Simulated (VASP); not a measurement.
Level of theory: PBE GGA, VASP's PBE PAW potentials (set 64) (plane waves; VASP).

The input files of a VASP run:

### INCAR
```
ALGO  =  Normal
EDIFF  =  1E-7
ENCUT  =  520
GGA  =  PE
ICHARG  =  11
ISMEAR  =  0
LASPH  =  .TRUE.
LCHARG  =  .FALSE.
LMAXMIX  =  6
LORBIT  =  11
LREAL  =  .FALSE.
LWAVE  =  .FALSE.
NELM  =  100
PREC  =  Accurate
SIGMA  =  0.05
SYSTEM  =  Tb
```

### POSCAR
```
Tb
1.0
  1.8218515215  -3.1555389290   0.0000000000
  1.8218515215   3.1555389290   0.0000000000
  0.0000000000   0.0000000000   5.6469001951
Tb
2
direct
  0.3333330000   0.6666670000   0.2500000000
  0.6666670000   0.3333330000   0.7500000000
```

### KPOINTS
```
k-points along high-symmetry lines
10
Line-mode
Reciprocal
  0.000000   0.000000   0.000000 ! GAMMA
  0.000000   0.500000   0.000000 ! M

  0.000000   0.500000   0.000000 ! M
 -0.333333   0.666667   0.000000 ! K

 -0.333333   0.666667   0.000000 ! K
  0.000000   0.000000   0.000000 ! GAMMA

  0.000000   0.000000   0.000000 ! GAMMA
  0.000000   0.000000   0.500000 ! A

  0.000000   0.000000   0.500000 ! A
  0.000000   0.500000   0.500000 ! L

  0.000000   0.500000   0.500000 ! L
 -0.333333   0.666667   0.500000 ! H

 -0.333333   0.666667   0.500000 ! H
  0.000000   0.000000   0.500000 ! A

  0.000000   0.500000   0.500000 ! L
  0.000000   0.500000   0.000000 ! M

 -0.333333   0.666667   0.500000 ! H
 -0.333333   0.666667   0.000000 ! K
```

POTCAR, in this order: Tb_3 (PBE.64 set). Program: vasp_std. Read from the step before: CHGCAR.

Output

File OUTCAR:
```
 ion  position               nearest neighbor table
   1  0.333  0.667  0.250-   2 3.52   2 3.52   2 3.52   2 3.52   2 3.52   2 3.52
   2  0.667  0.333  0.750-   1 3.52   1 3.52   1 3.52   1 3.52   1 3.52   1 3.52
  LATTYP: Found a hexagonal cell.
 ALAT       =     3.6437026359
 C/A-ratio  =     1.5497697698
 Subroutine PRICEL returns:
 Original cell was already a primitive cell.
 Subroutine GETGRP returns: Found 24 space group operations
The static configuration has the point symmetry D_3d.
 The point group associated with its full space group is D_6h.
The dynamic configuration has the point symmetry D_3d.
 Subroutine INISYM returns: Found 24 space group operations
   k-points           NKPTS =     90   k-points in BZ     NKDIM =     90   number of bands    NBANDS=     13
   number of dos      NEDOS =    301   number of ions     NIONS =      2
   total plane-waves  NPLWV =  32928
   dimension x,y,z NGX =    28 NGY =   28 NGZ =   42
   dimension x,y,z NGXF=    56 NGYF=   56 NGZF=   84
   ions per type =               2
   PREC   = accura    normal or accurate (medium, high low for compatibility)
   ISTART =      0    job   : 0-new  1-cont  2-samecut
   ICHARG =     11    charge: 1-file 2-atom 10-const
   ISPIN  =      1    spin polarized calculation?
   LNONCOLLINEAR =      F non collinear calculations
   LSORBIT =      F    spin-orbit coupling
   INIWAV =      1    electr: 0-lowe 1-rand  2-diag
   ENCUT  =  520.0 eV  38.22 Ry    6.18 a.u.   6.77  6.77 10.50*2*pi/ulx,y,z
   NELM   =    100;   NELMIN=  2; NELMDL= -5     # of ELM steps
   EDIFF  = 0.1E-06   stopping-criterion for ELM
   LREAL  =      F    real-space projection
   NLSPLINE    = F    spline interpolate recip. space projectors
   LMAXMIX     =    6 max onsite mixed and CHGCAR
   VOSKOWN=      0    Vosko Wilk Nusair interpolation
   EDIFFG = 0.1E-05   stopping-criterion for IOM
   NSW    =      0    number of steps for IOM
   NBLOCK =      1;   KBLOCK =      1    inner block; outer block
   IBRION =     -1    ionic relax: 0-MD 1-quasi-New 2-CG
   NFREE  =      0    steps in history (QN), initial steepest desc. (CG)
   ISIF   =      2    stress and relaxation
   ISYM   =      2    0-nonsym 1-usesym 2-fastsym
   TEIN   =    0.0    initial temperature
   TEBEG  =    0.0;   TEEND  =   0.0 temperature during run
   SMASS  =  -3.00    Nose mass-parameter (am)
   PSTRESS=    0.0 pullay stress
   NELECT =      18.0000    total number of electrons
   EFERMI =   0.00;   METHOD = LEGACY
   ISMEAR =     0;   SIGMA  =   0.05  broadening in eV -4-tet -1-fermi 0-gaus
   IALGO  =     38    algorithm
   LDIAG  =      T    sub-space diagonalisation (order eigenvalues)
   IMIX   =      4    mixing-type and parameters
     AMIX     =   0.40;   BMIX     =  1.00
     AMIX_MAG =   1.60;   BMIX_MAG =  1.00
     AMIN     =   0.10
   GGA     = PE    functional components
   VOSKOWN =     0    Vosko Wilk Nusair interpolation
   LHFCALC =     F    Hartree Fock is set to
   LHFONE  =     F    Hartree Fock one center treatment
   AEXX    =    0.0000 exact exchange contribution
   IVDW    =     0    specifies the selected vdW correction
   LEPSILON=     F    determine dielectric tensor
   LRPA    =     F    only Hartree local field effects (RPA)
  energy-cutoff  :      520.00
  volume of cell :       64.93
      direct lattice vectors                 reciprocal lattice vectors
     1.821851521 -3.155538929  0.000000000     0.274446075 -0.158451539  0.000000000
     1.821851521  3.155538929  0.000000000     0.274446075  0.158451539  0.000000000
     0.000000000  0.000000000  5.646900195     0.000000000  0.000000000  0.177088308
 k-point     1 :   0.0000 0.0000 0.0000  plane waves:    1773
 k-point     2 :   0.0000 0.0556 0.0000  plane waves:    1759
 k-point     3 :   0.0000 0.1111 0.0000  plane waves:    1747
 k-point     4 :   0.0000 0.1667 0.0000  plane waves:    1748
 k-point     5 :   0.0000 0.2222 0.0000  plane waves:    1750
 k-point     6 :   0.0000 0.2778 0.0000  plane waves:    1750
 k-point     7 :   0.0000 0.3333 0.0000  plane waves:    1752
 k-point     8 :   0.0000 0.3889 0.0000  plane waves:    1744
...
```

### OSZICAR
```
       N       E                     dE             d eps       ncg     rms          rms(c)
DAV:   1     0.429308310894E+02    0.42931E+02   -0.89284E+03  2340   0.123E+03
DAV:   2    -0.701329920089E+01   -0.49944E+02   -0.48742E+02  2495   0.257E+02
DAV:   3    -0.935627249204E+01   -0.23430E+01   -0.21781E+01  3180   0.317E+01
DAV:   4    -0.941493415251E+01   -0.58662E-01   -0.57667E-01  2747   0.480E+00
DAV:   5    -0.941665996105E+01   -0.17258E-02   -0.17218E-02  3271   0.657E-01
DAV:   6    -0.941668972183E+01   -0.29761E-04   -0.29759E-04  3009   0.759E-02
DAV:   7    -0.941669057755E+01   -0.85572E-06   -0.85601E-06  3269   0.110E-02
DAV:   8    -0.941669060971E+01   -0.32161E-07   -0.31878E-07  2417   0.175E-03
   1 F= -.94166906E+01 E0= -.94133346E+01  d E =-.671212E-02
```

File OUTCAR:
```
 val. band max:        3.2474670387   @ k =   0.0000   0.5000   0.0556

 cond. band min:       3.2580293044   @ k =  -0.0741   0.5370   0.5000



 k-point     1 :       0.0000    0.0000    0.0000
  band No.  band energies     occupation
      1     -19.8136      2.00000
      2     -19.2183      2.00000
      3     -19.2183      2.00000
      4     -19.0983      2.00000
      5     -19.0983      2.00000
      6     -19.0432      2.00000
      7      -1.7367      2.00000
      8       1.0809      2.00000
      9       4.6123      0.00000
     10       4.8896      0.00000
     11       4.8896      0.00000
     12       5.3497      0.00000
     13       5.6060      0.00000

 k-point     2 :       0.0000    0.0556    0.0000
  band No.  band energies     occupation
      1     -19.8067      2.00000
      2     -19.2321      2.00000
      3     -19.2232      2.00000
      4     -19.1130      2.00000
      5     -19.0999      2.00000
      6     -19.0467      2.00000
      7      -1.6636      2.00000
      8       1.1509      2.00000
      9       4.5077      0.00000
     10       4.6860      0.00000
     11       4.9586      0.00000
     12       5.4951      0.00000
     13       5.5328      0.00000

 k-point     3 :       0.0000    0.1111    0.0000
  band No.  band energies     occupation
      1     -19.7864      2.00000
      2     -19.2717      2.00000
      3     -19.2369      2.00000
      4     -19.1549      2.00000
      5     -19.1047      2.00000
      6     -19.0571      2.00000
      7      -1.4495      2.00000
      8       1.3509      2.00000
      9       4.2216      0.00000
     10       4.3161      0.00000
     11       5.1642      0.00000
     12       5.2953      0.00000
     13       5.7312      0.00000

 k-point     4 :       0.0000    0.1667    0.0000
  band No.  band energies     occupation
      1     -19.7539      2.00000
      2     -19.3324      2.00000
      3     -19.2573      2.00000
      4     -19.2175      2.00000
...
```

The 4f electrons are frozen in the core of the lanthanide potential, so 4f levels and their magnetism are missing, and the run has no spin polarization. Tb is a metal: the "val. band max" and "cond. band min" lines only give the levels on either side of this run's own filling level, not a band gap. That level and the occupations come from filling the k-points of the path alone; the true Fermi level has to be taken from a self-consistent run on a regular mesh. The density is held fixed in this step, so its total energy and stress have no physical meaning.

The compound is Tb in the hcp structure. It was relaxed first.
